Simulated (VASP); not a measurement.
Consider the following.

```
PtTe2
1.0
    2.01500    -3.49008     0.00000
    2.01500     3.49008     0.00000
    0.00000     0.00000     5.22000
Te Pt
2 1
Direct
  0.33333   0.66667   0.25400
  0.66667   0.33333   0.74600
  0.00000   0.00000   0.00000
```
Cell charge +0.1.

Level of theory: PBE GGA, VASP's PBE PAW potentials (set 64) (plane waves; VASP). Numerical set-up: NELECT = 21.9, 400 eV cut-off, 8×8×6 Γ-centred mesh, Gaussian smearing of 0.050 eV, potentials Te Pt.

The cell is charged, with a uniform compensating background.

Task: Give the stress tensor in GPa (positive for a compressed cell).

Result: 
```
2.57  0.00  0.00
0.00  2.57  0.00
0.00  0.00  1.31
```
The pressure is its mean diagonal, 2.15 GPa.

The compound is PtTe2 in the 1T layered structure. The cell was not relaxed at this level. The run is one of a series of settings (ISMEAR = 0, NELECT = 21.9, SIGMA = 0.05 against the base run), some of them coarse on purpose.
